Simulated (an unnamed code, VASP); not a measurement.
**InGa5As5P: VASP beside the unnamed code**

Wanted: the spread between two codes on one cell, functional and k mesh. The cell is taken from a series of runs on this material, whose earlier steps may have relaxed, scaled, displaced or heated it; both programs get it as it stands.

Method: plane waves, with VASP 6.6.1 beside it; HSE06, in the unnamed code.

## 1. The starting structure

The cell holds 12 atoms: 1 In, 1 P, 5 Ga and 5 As. Cell: a = 4.030 Å, b = 4.023 Å, c = 17.090 Å, α = 90.0°, β = 90.0°, γ = 90.0°. It derives from InP. The structure's axis is c.

As a file:

```xyz
12
Lattice="4.0298 0.0000 0.0000 0.0000 4.0231 0.0000 0.0000 0.0000 17.0897" Properties=species:S:1:pos:R:3 pbc="T T T"
In    0.0000    0.0000    0.8769
P     2.0149    0.0000    2.4066
Ga    2.0149    2.0115    3.7008
Ga    0.0000    0.0000    6.5082
Ga    2.0149    2.0115    9.3186
Ga    0.0000    0.0000   12.1291
Ga    2.0149    2.0115   14.9426
As    0.0000    2.0115    5.1038
As    2.0149    0.0000    7.9118
As    0.0000    2.0115   10.7216
As    2.0149    0.0000   13.5327
As    0.0000    2.0115   16.3308
```

## 2. VASP: single point, HSE06

A single point takes one fixed geometry, so differences don't come from the geometry; what else differs is listed under the comparison.

Lines of VASP's logs that name or quote its potential files are left out.

The run reads the wave functions of an earlier VASP run, which isn't shown here.

INCAR

```
SYSTEM = InGa5As5P
PREC = Accurate
ENCUT = 400
EDIFF = 1E-06
NELM = 100
ISMEAR = 0
SIGMA = 0.01
LREAL = .FALSE.
ALGO = Normal
LHFCALC = .TRUE.
AEXX = 0.25
GGA = PE
HFSCREEN = 0.208
LASPH = .TRUE.
NBANDS = 66
PRECFOCK = Fast
LORBIT = 11
LWAVE = .FALSE.
LCHARG = .FALSE.
KPAR = 4
NCORE = 4
ISIF = 2
```

POSCAR

```
InGa5As5P
1.0
    4.0297510915      0.0000000000      0.0000000000
    0.0000000000      4.0230831466      0.0000000000
    0.0000000000      0.0000000000     17.0896678541
In P Ga As
1 1 5 5
Direct
    0.0000000000      0.0000000000      0.0513114970
    0.5000000000      0.0000000000      0.1408201969
    0.5000000000      0.5000000000      0.2165492488
    0.0000000000      0.0000000000      0.3808264573
    0.5000000000      0.5000000000      0.5452768029
    0.0000000000      0.0000000000      0.7097326253
    0.5000000000      0.5000000000      0.8743633287
    0.0000000000      0.5000000000      0.2986497971
    0.5000000000      0.0000000000      0.4629574688
    0.0000000000      0.5000000000      0.6273725276
    0.5000000000      0.0000000000      0.7918639746
    0.0000000000      0.5000000000      0.9555952554
```

KPOINTS

```
Automatic mesh
0
Gamma
4 4 2
0 0 0
```

PAW data sets: In_d, P, Ga_d and As (PBE family, release 64).

The run is started by

```
> mpirun -np 16 vasp_std
```

Numbers of over 12 decimals in the logs are rounded to 6 here.

What it wrote:

```text
[banner, memory and clock lines left out]
running   16 mpi-ranks, on    1 nodes
 distrk:  each k-point on    4 cores,    4 groups
 distr:  one band on    4 cores,    1 groups

 POSCAR found type information on POSCAR InP GaAs
 POSCAR found :  4 types and      12 ions
 LDA part: xc-table for (Slater+PW92), standard interpolation
 found WAVECAR, reading the header
 POSCAR, INCAR and KPOINTS ok, starting setup
 FFT: planning ... GRIDC
 FFT: planning ... GRID_SOFT
 FFT: planning ... GRID
 reading WAVECAR
 the WAVECAR file was read successfully
 initial charge from wavefunction
 entering main loop
       N       E                     dE             d eps       ncg     rms          rms(c)
DAV:   1    -0.589524742237E+02   -0.58952E+02   -0.42861E+00  3554   0.214E+01    0.498E+00
DAV:   2    -0.589877150467E+02   -0.35241E-01   -0.69619E-01  2924   0.562E+00    0.457E+00
DAV:   3    -0.589818609410E+02    0.58541E-02   -0.71845E-02  3400   0.178E+00    0.352E+00
DAV:   4    -0.589789964344E+02    0.28645E-02   -0.67736E-03  2756   0.549E-01    0.219E+00
DAV:   5    -0.589779933494E+02    0.10031E-02   -0.10836E-03  3382   0.177E-01    0.136E+00
DAV:   6    -0.589777004801E+02    0.29287E-03   -0.27492E-04  2812   0.957E-02    0.828E-01
DAV:   7    -0.589776027447E+02    0.97735E-04   -0.61565E-05  2954   0.545E-02    0.500E-01
DAV:   8    -0.589775683200E+02    0.34425E-04   -0.17890E-05  2778   0.320E-02    0.297E-01
DAV:   9    -0.589775574693E+02    0.10851E-04   -0.67832E-06  2806   0.195E-02    0.176E-01
DAV:  10    -0.589775545694E+02    0.28999E-05   -0.23405E-06  2160   0.109E-02    0.104E-01
DAV:  11    -0.589775540520E+02    0.51735E-06   -0.90464E-07  1582   0.766E-03
   1 F= -.58977554E+02 E0= -.58977554E+02  d E =-.277485E-15
```

From OUTCAR (step 2):

```text
ion  position               nearest neighbor table
   1  0.000  0.000  0.051-   2 2.53   2 2.53  12 2.59  12 2.59
   2  0.500  0.000  0.141-   3 2.39   3 2.39   1 2.53   1 2.53
   3  0.500  0.500  0.217-   2 2.39   2 2.39   8 2.46   8 2.46
   4  0.000  0.000  0.381-   8 2.45   8 2.45   9 2.46   9 2.46
   5  0.500  0.500  0.545-   9 2.45   9 2.45  10 2.46  10 2.46
   6  0.000  0.000  0.710-  10 2.46  10 2.46  11 2.46  11 2.46
   7  0.500  0.500  0.874-  12 2.45  12 2.45  11 2.46  11 2.46
   8  0.000  0.500  0.299-   4 2.45   4 2.45   3 2.46   3 2.46
   9  0.500  0.000  0.463-   5 2.45   5 2.45   4 2.46   4 2.46
  10  0.000  0.500  0.627-   6 2.46   6 2.46   5 2.46   5 2.46
  11  0.500  0.000  0.792-   6 2.46   6 2.46   7 2.46   7 2.46
  12  0.000  0.500  0.956-   7 2.45   7 2.45   1 2.59   1 2.59

  LATTYP: Found a simple orthorhombic cell.
 ALAT       =     4.0230831466
 B/A-ratio  =     1.0016574216
 C/A-ratio  =     4.2479032203

 Subroutine GETGRP returns: Found  4 space group operations
 (whereof  4 operations were pure point group operations)

The static configuration has the point symmetry C_2v.

 Found     18 irreducible k-points:

   k-points           NKPTS =     18   k-points in BZ     NKDIM =     32   number of bands    NBANDS=     66

   dimension x,y,z NGX =    28 NGY =   28 NGZ =  112
   dimension x,y,z NGXF=    56 NGYF=   56 NGZF=  224

   ENCUT  =  400.0 eV  29.40 Ry    5.42 a.u.   6.57  6.56 27.87*2*pi/ulx,y,z

   NELECT =     108.0000    total number of electrons

 k-points in reciprocal lattice and weights: Automatic mesh
   0.00000000  0.00000000  0.00000000       0.031
   0.25000000  0.00000000  0.00000000       0.062
   0.50000000  0.00000000  0.00000000       0.031
   0.00000000  0.25000000  0.00000000       0.062
   0.25000000  0.25000000  0.00000000       0.125
   0.50000000  0.25000000  0.00000000       0.062
   0.00000000  0.50000000  0.00000000       0.031
   0.25000000  0.50000000  0.00000000       0.062
   0.50000000  0.50000000  0.00000000       0.031
[...]
0.25000000  0.50000000  0.50000000       0.062
   0.50000000  0.50000000  0.50000000       0.031

  exchange ACFDT corr.  =         0.00000000  see jH, gK, PRB 81, 115126

 average (electrostatic) potential at core
       1 -90.7371       2 -80.6377       3 -59.2180       4 -59.1582       5 -59.1545
       6 -59.1511       7 -59.1735       8 -46.3232       9 -46.3311      10 -46.3283
      11 -46.3223      12 -46.2191

 E-fermi :   3.8444

 k-point     1 :       0.0000    0.0000    0.0000
  band No.  band energies     occupation
    ...
     50       2.7575      2.00000
     51       2.9054      2.00000
     52       3.7046      2.00000
     53       3.7092      2.00000
     54       3.7922      2.00000
     55       5.0709      0.00000
     56       5.7825      0.00000
     57       5.9534      0.00000
     58       6.0521      0.00000
     59       6.1472      0.00000
    ...

 k-point     2 :       0.2500    0.0000    0.0000
  band No.  band energies     occupation
    ...
     50       2.6037      2.00000
     51       2.8821      2.00000
     52       2.9348      2.00000
     53       2.9784      2.00000
     54       3.5469      2.00000
     55       5.9588      0.00000
     56       6.1123      0.00000
     57       6.3867      0.00000
     58       6.6324      0.00000
     59       6.8016      0.00000
    ...

 k-point     3 :       0.5000    0.0000    0.0000
  band No.  band energies     occupation
    ...
     50       2.4220      2.00000
     51       2.4327      2.00000
     52       2.4672      2.00000
     53       2.4763      2.00000
     54       3.1794      2.00000
     55       5.9633      0.00000
     56       6.0718      0.00000
     57       6.1351      0.00000
     58       6.3168      0.00000
     59       7.0585      0.00000
    ...

  Total        1.5676239      1.4662613      0.3052760      0.0000000      0.0000000      0.0000000
  in kB        9.0652880      8.4791262      1.7653565      0.0000000      0.0000000      0.0000000
  external PRESSURE =       6.4365902 kB  Pullay stress =       0.0000000 kB

  energy-cutoff  :      400.00
  volume of cell :      277.06
      direct lattice vectors                 reciprocal lattice vectors
     4.029751091  0.000000000  0.000000000     0.248154285  0.000000000  0.000000000
     0.000000000  4.023083147  0.000000000     0.000000000  0.248565581  0.000000000
     0.000000000  0.000000000 17.089667854     0.000000000  0.000000000  0.058514888

 POSITION                                       TOTAL-FORCE (eV/Angst)
 -----------------------------------------------------------------------------------
      0.00000      0.00000      0.87690         0.000000      0.000000     -0.032840
      2.01488      0.00000      2.40657         0.000000      0.000000     -0.013954
      2.01488      2.01154      3.70075         0.000000      0.000000      0.020601
      0.00000      0.00000      6.50820         0.000000      0.000000     -0.000886
      2.01488      2.01154      9.31860         0.000000      0.000000     -0.004444
      0.00000      0.00000     12.12909         0.000000      0.000000     -0.002931
      2.01488      2.01154     14.94258         0.000000      0.000000     -0.012070
      0.00000      2.01154      5.10383         0.000000      0.000000      0.005939
      2.01488      0.00000      7.91179         0.000000      0.000000      0.006080
      0.00000      2.01154     10.72159         0.000000      0.000000      0.005290
      2.01488      0.00000     13.53269         0.000000      0.000000      0.006442
      0.00000      2.01154     16.33081         0.000000      0.000000      0.022773
 -----------------------------------------------------------------------------------
    total drift:                                0.000019     -0.000047     -0.000511

  FREE ENERGIE OF THE ION-ELECTRON SYSTEM (eV)
  ---------------------------------------------------
  free  energy   TOTEN  =       -58.9775540520 eV

  energy  without entropy=      -58.9775540520  energy(sigma->0) =      -58.97755405

 total charge
# of ion       s       p       d       tot
------------------------------------------
    1        0.853   0.803   9.912  11.568
    2        1.017   1.523   0.000   2.540
    3        0.827   0.793  10.016  11.636
    4        0.837   0.795  10.009  11.641
    5        0.837   0.794  10.009  11.640
    6        0.837   0.794  10.009  11.640
    7        0.836   0.791  10.011  11.637
    8        1.216   1.649   0.031   2.896
    9        1.216   1.646   0.031   2.893
   10        1.217   1.646   0.031   2.893
   11        1.217   1.645   0.031   2.893
   12        1.218   1.655   0.027   2.900
--------------------------------------------------
tot         12.127  14.534  60.117  86.778

[... 3 further parts left out ...]
```

The run ends at a pressure of 0.64 GPa, with forces up to 0.033 eV/Å.

(Part 1 of 2 ends here.)

[Lines on the potential files, build, host, timing and source positions are cut from VASP's logs without a mark.]

[Logs are printed without paths, hosts, clocks, repeated set-up lines and the standing remarks that a program may print on its own settings, such as how far it seeks lower states.]

[Hosts, paths, dates, database ids (printed as entryN), source tags and the programs' standing remarks are cut or masked in the printed files.]

[VASP runs that did not converge can be left out without a line of their own.]
